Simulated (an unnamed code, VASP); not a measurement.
# Cross-check of Ga4P3N between VASP and the unnamed code

Aim: how closely do two programs agree when they are given the same cell, functional and k mesh? The cell is generated by rule, not measured, and may not be a known phase. The cell is taken from a series of runs on this material, whose earlier steps may have relaxed, scaled, displaced or heated it; both programs get it as it stands.

Method: plane waves, with VASP 6.6.1 beside it; LDA, in the unnamed code.

The structure was built from a prototype and need not be the compound's stable phase.

## Step 1: The structure

The structure is orthorhombic, space group Amm2 (No. 38). Conventional cell: a = 3.651 Å, b = 7.331 Å, c = 10.324 Å, α = 90.00°, β = 90.00°, γ = 90.00°. Ga has 1 N at 2.01 Å and 3 P at 2.31 to 2.33 Å nearest. Nearest to Ga lie 4 P at 2.25 to 2.26 Å. Ga has 2 N at 2.13 Å and 2 P at 2.37 Å nearest. Nearest to P lie 4 Ga at 2.25 to 2.37 Å. Nearest to P lie 4 Ga at 2.26 to 2.33 Å. Nearest to N lie 4 Ga at 2.01 to 2.13 Å. It derives from GaP. Farther neighbours and most contacts between anions are not listed.

Structure file:

```
Ga P N
1.0
     0.01028    5.16200   -5.17342
     5.17342    5.16200   -0.01028
     5.18370    0.00000   -5.18370
Ga P N
8 6 2
Direct
  0.98856 0.98856 0.03777
  0.99965 0.49965 0.00035
  0.48856 0.48856 0.03777
  0.49965 0.99965 0.00035
  0.02029 0.52029 0.47971
  0.98856 0.98856 0.48512
  0.52029 0.02029 0.47971
  0.48856 0.48856 0.48512
  0.87425 0.37425 0.87500
  0.87801 0.87801 0.87199
  0.37425 0.87425 0.87500
  0.37801 0.37801 0.87199
  0.87425 0.37425 0.37650
  0.37425 0.87425 0.37650
  0.87645 0.87645 0.37355
  0.37645 0.37645 0.37355
```

## Step 2: VASP: single point, LDA

A single point takes one fixed geometry, so differences don't come from the geometry; what else differs is listed under the comparison.

Lines of VASP's logs that name or quote its potential files are left out.

The input, INCAR:

```
SYSTEM = Ga4P3N
PREC = Accurate
ENCUT = 520
EDIFF = 1E-06
NELM = 120
ISMEAR = -1
SIGMA = 0.02
LREAL = .FALSE.
ALGO = Normal
GGA = PW92
NBANDS = 89
LORBIT = 11
LWAVE = .FALSE.
LCHARG = .FALSE.
ISIF = 2
LASPH = .TRUE.
GGA_COMPAT = .FALSE.
KPAR = 4
```

The input, POSCAR:

```
Ga4P3N
1.0
    0.0102815172      5.1620034144     -5.1734216301
    5.1734216301      5.1620034144     -0.0102815172
    5.1837031474      0.0000000000     -5.1837031474
Ga P N
8 6 2
Direct
    0.9885551163      0.9885551163      0.0377743732
    0.9996493231      0.4996493231      0.0003506769
    0.4885551163      0.4885551163      0.0377743732
    0.4996493231      0.9996493231      0.0003506769
    0.0202901798      0.5202901798      0.4797098202
    0.9885551163      0.9885551163      0.4851153942
    0.5202901798      0.0202901798      0.4797098202
    0.4885551163      0.4885551163      0.4851153942
    0.8742492893      0.3742492893      0.8750003250
    0.8780053726      0.8780053726      0.8719946274
    0.3742492893      0.8742492893      0.8750003250
    0.3780053726      0.3780053726      0.8719946274
    0.8742492893      0.3742492893      0.3765010964
    0.3742492893      0.8742492893      0.3765010964
    0.8764463134      0.8764463134      0.3735536866
    0.3764463134      0.3764463134      0.3735536866
```

The input, KPOINTS:

```
Automatic mesh
0
Gamma
4 4 4
0 0 0
```

The projector-augmented-wave data sets are Ga_d, P and N (LDA family, release 64).

On the command line:

```
> mpirun -np 4 vasp_std
```

Numbers of over 12 decimals in the logs are rounded to 6 here.

What it wrote:

```text
[banner, memory and clock lines left out]
running    4 mpi-ranks, on    1 nodes
 distrk:  each k-point on    1 cores,    4 groups
 distr:  one band on    1 cores,    1 groups

 POSCAR found type information on POSCAR GaP N
 POSCAR found :  3 types and      16 ions
|                                                                             |
|               ----> ADVICE to this user running VASP <----                  |
|                                                                             |
|     You enforced a specific xc type in the INCAR file but a different       |
|     [... a line on the potential file left out ...]
|     I HOPE YOU KNOW WHAT YOU ARE DOING!                                     |
|                                                                             |

 LDA part: xc-table for (Slater(with rela. corr.)+PW92), standard interpolation
 POSCAR, INCAR and KPOINTS ok, starting setup
 FFT: planning ... GRIDC
 FFT: planning ... GRID_SOFT
 FFT: planning ... GRID
 WAVECAR not read
 entering main loop
       N       E                     dE             d eps       ncg     rms          rms(c)
DAV:   1     0.169338987536E+04    0.16934E+04   -0.60503E+04  3572   0.258E+03
DAV:   2     0.315384164078E+03   -0.13780E+04   -0.13068E+04  3212   0.756E+02
DAV:   3    -0.536911407758E+02   -0.36908E+03   -0.34525E+03  4032   0.239E+02
DAV:   4    -0.909905482761E+02   -0.37299E+02   -0.36519E+02  3677   0.765E+01
DAV:   5    -0.937009597330E+02   -0.27104E+01   -0.26897E+01  4744   0.205E+01    0.157E+01
DAV:   6    -0.880826181299E+02    0.56183E+01   -0.17680E+01  5064   0.312E+01    0.883E+00
DAV:   7    -0.878541227175E+02    0.22850E+00   -0.43854E+00  3564   0.869E+00    0.525E+00
DAV:   8    -0.877735309119E+02    0.80592E-01   -0.18486E+00  4536   0.810E+00    0.226E+00
DAV:   9    -0.876953080132E+02    0.78223E-01   -0.42194E-01  4136   0.481E+00    0.103E+00
DAV:  10    -0.877060790107E+02   -0.10771E-01   -0.14606E-01  3936   0.170E+00    0.419E-01
DAV:  11    -0.877057833405E+02    0.29567E-03   -0.15048E-02  4200   0.939E-01    0.175E-01
DAV:  12    -0.877057680987E+02    0.15242E-04   -0.35845E-03  4264   0.412E-01    0.789E-02
DAV:  13    -0.877057790766E+02   -0.10978E-04   -0.84761E-04  4568   0.139E-01    0.362E-02
DAV:  14    -0.877057723580E+02    0.67186E-05   -0.10262E-04  4408   0.697E-02    0.931E-03
DAV:  15    -0.877057731261E+02   -0.76816E-06   -0.22026E-05  4048   0.385E-02    0.855E-03
DAV:  16    -0.877057735814E+02   -0.45526E-06   -0.46945E-06  2984   0.116E-02
   1 F= -.87705774E+02 E0= -.87705371E+02  d E =-.805115E-03
```

OUTCAR, selected parts (step 2):

```text
ion  position               nearest neighbor table
   1  0.989  0.989  0.038-  15 2.01  11 2.31   9 2.31  10 2.33
   2  1.000  0.500  0.000-   9 2.25  13 2.25  12 2.26  10 2.26
   3  0.489  0.489  0.038-  16 2.01  11 2.31   9 2.31  12 2.33
   4  0.500  1.000  0.000-  11 2.25  14 2.25  12 2.26  10 2.26
   5  0.020  0.520  0.480-  15 2.13  16 2.13  13 2.37   9 2.37
   6  0.989  0.989  0.485-  15 2.01  14 2.31  13 2.31  10 2.33
   7  0.520  0.020  0.480-  15 2.13  16 2.13  14 2.37  11 2.37
   8  0.489  0.489  0.485-  16 2.01  14 2.31  13 2.31  12 2.33
   9  0.874  0.374  0.875-   2 2.25   1 2.31   3 2.31   5 2.37
  10  0.878  0.878  0.872-   2 2.26   4 2.26   1 2.33   6 2.33
  11  0.374  0.874  0.875-   4 2.25   3 2.31   1 2.31   7 2.37
  12  0.378  0.378  0.872-   2 2.26   4 2.26   3 2.33   8 2.33
  13  0.874  0.374  0.377-   2 2.25   6 2.31   8 2.31   5 2.37
  14  0.374  0.874  0.377-   4 2.25   6 2.31   8 2.31   7 2.37
  15  0.876  0.876  0.374-   6 2.01   1 2.01   5 2.13   7 2.13
  16  0.376  0.376  0.374-   8 2.01   3 2.01   7 2.13   5 2.13

  LATTYP: Found a body centered orthorhombic cell.
 ALAT       =     7.3017827721
 B/A-ratio  =     1.0039826606
 C/A-ratio  =     1.4139022142

 Subroutine GETGRP returns: Found  4 space group operations
 (whereof  2 operations were pure point group operations)

The static configuration has the point symmetry C_1h.
 The point group associated with its full space group is C_2v.

 Found     18 irreducible k-points:

   k-points           NKPTS =     18   k-points in BZ     NKDIM =     18   number of bands    NBANDS=     89

   dimension x,y,z NGX =    54 NGY =   54 NGZ =   56
   dimension x,y,z NGXF=   108 NGYF=  108 NGZF=  112

   ENCUT  =  520.0 eV  38.22 Ry    6.18 a.u.  13.59 13.59 13.63*2*pi/ulx,y,z

   NELECT =     144.0000    total number of electrons

 k-points in reciprocal lattice and weights: Automatic mesh
   0.00000000  0.00000000  0.00000000       0.016
   0.25000000 -0.00000000  0.00000000       0.062
   0.50000000 -0.00000000  0.00000000       0.031
   0.25000000  0.25000000  0.00000000       0.031
   0.50000000  0.25000000  0.00000000       0.062
  -0.25000000  0.25000000  0.00000000       0.031
   0.50000000  0.50000000  0.00000000       0.016
  -0.00000000 -0.00000000  0.25000000       0.062
   0.25000000 -0.00000000  0.25000000       0.062
[...]
0.25000000  0.25000000  0.50000000       0.031
  -0.25000000  0.25000000  0.50000000       0.031

 average (electrostatic) potential at core
       1 -65.9332       2 -65.5727       3 -65.9332       4 -65.5727       5 -66.3355
       6 -65.9332       7 -66.3355       8 -65.9332       9 -83.7796      10 -83.6173
      11 -83.7796      12 -83.6173      13 -83.7796      14 -83.7796      15 -63.4850
      16 -63.4850

 E-fermi :   5.4696

 k-point     1 :       0.0000    0.0000    0.0000
  band No.  band energies     occupation
    ...
     68       4.5022      2.00000
     69       4.5750      2.00000
     70       4.6287      2.00000
     71       5.2567      1.99995
     72       5.4397      1.63364
     73       5.5260      0.11249
     74       5.8898      0.00000
     75       6.5426      0.00000
     76       7.0101      0.00000
     77       7.1667      0.00000
    ...

 k-point     2 :       0.2500   -0.0000    0.0000
  band No.  band energies     occupation
    ...
     68       3.9021      2.00000
     69       4.2374      2.00000
     70       4.4278      2.00000
     71       4.9830      2.00000
     72       5.1606      2.00000
     73       5.6094      0.00184
     74       6.3778      0.00000
     75       7.0789      0.00000
     76       7.3688      0.00000
     77       7.4850      0.00000
    ...

 k-point     3 :       0.5000   -0.0000    0.0000
  band No.  band energies     occupation
    ...
     68       3.3082      2.00000
     69       4.5720      2.00000
     70       4.5720      2.00000
     71       4.6253      2.00000
     72       4.6253      2.00000
     73       6.5128      0.00000
     74       6.5128      0.00000
     75       7.8828      0.00000
     76       7.8828      0.00000
     77       7.8996      0.00000
    ...

  Total        0.0981488      0.1015004      0.0981488     -0.0000000      0.0000000     -0.0475601
  in kB        0.5691062      0.5885399      0.5691062     -0.0000000      0.0000000     -0.2757728
  external PRESSURE =       0.5755841 kB  Pullay stress =       0.0000000 kB

  energy-cutoff  :      520.00
  volume of cell :      276.31
      direct lattice vectors                 reciprocal lattice vectors
     0.010281517  5.162003414 -5.173421630    -0.096840293  0.096861617 -0.096840293
     5.173421630  5.162003414 -0.010281517     0.096840293  0.096861617  0.096840293
     5.183703147  0.000000000 -5.183703147     0.096456141 -0.096861617 -0.096456141

 POSITION                                       TOTAL-FORCE (eV/Angst)
 -----------------------------------------------------------------------------------
      5.32019     10.20585     -5.32019        -0.020289      0.017380      0.020289
      2.59699      7.73938     -5.17856        -0.000000      0.001610      0.000000
      2.72834      5.04385     -2.72834        -0.020289      0.017380      0.020289
      5.17856      7.73938     -2.59699        -0.000000      0.001610      0.000000
      5.17856      2.79048     -2.59699         0.000000     -0.019446     -0.000000
      7.63907     10.20585     -7.63907         0.020289      0.017380     -0.020289
      2.59699      2.79048     -5.17856         0.000000     -0.019446     -0.000000
      5.04722      5.04385     -5.04722         0.020289      0.017380     -0.020289
      6.48088      6.44475     -9.06245         0.000954     -0.000319     -0.000954
      9.07148      9.06453     -9.07148        -0.000000      0.000171      0.000000
      9.06245      6.44475     -6.48088         0.000954     -0.000319     -0.000954
      6.47963      3.90253     -6.47963        -0.000000      0.000171      0.000000
      3.89681      6.44475     -6.47838        -0.000954     -0.000319      0.000954
      6.47838      6.44475     -3.89681        -0.000954     -0.000319      0.000954
      6.47963      9.04844     -6.47963         0.000000     -0.016456     -0.000000
      3.88778      3.88643     -3.88778         0.000000     -0.016456     -0.000000
 -----------------------------------------------------------------------------------
    total drift:                               -0.000052     -0.001008      0.000052

  FREE ENERGIE OF THE ION-ELECTRON SYSTEM (eV)
  ---------------------------------------------------
  free  energy   TOTEN  =       -87.7057735814 eV

  energy  without entropy=      -87.7049684665  energy(sigma->0) =      -87.70537102

 total charge
# of ion       s       p       d       tot
------------------------------------------
    1        0.858   0.890  10.053  11.800
    2        0.895   1.037  10.048  11.980
    3        0.858   0.890  10.053  11.800
    4        0.895   1.037  10.048  11.980
    5        0.835   0.727  10.033  11.595
    6        0.858   0.890  10.053  11.800
    7        0.835   0.727  10.033  11.595
    8        0.858   0.890  10.053  11.800
    9        1.023   1.567   0.000   2.591
   10        1.022   1.582   0.000   2.604
   11        1.023   1.567   0.000   2.591
   12        1.022   1.582   0.000   2.604
   13        1.023   1.567   0.000   2.591
   14        1.023   1.567   0.000   2.591
   15        1.229   2.332   0.000   3.561
   16        1.229   2.332   0.000   3.561
--------------------------------------------------
tot         15.482  21.186  80.373 117.042

[... 3 further parts left out ...]
```

The run ends at a pressure of 0.06 GPa, with forces up to 0.034 eV/Å.

(Continued in part 2 of 2.)

[Lines on the potential files, build, host, timing and source positions are cut from VASP's logs without a mark.]

[Logs are printed without paths, hosts, clocks, repeated set-up lines and the standing remarks that a program may print on its own settings, such as how far it seeks lower states.]

[Hosts, paths, dates, database ids (printed as entryN), source tags and the programs' standing remarks are cut or masked in the printed files.]

[VASP runs that did not converge can be left out without a line of their own.]
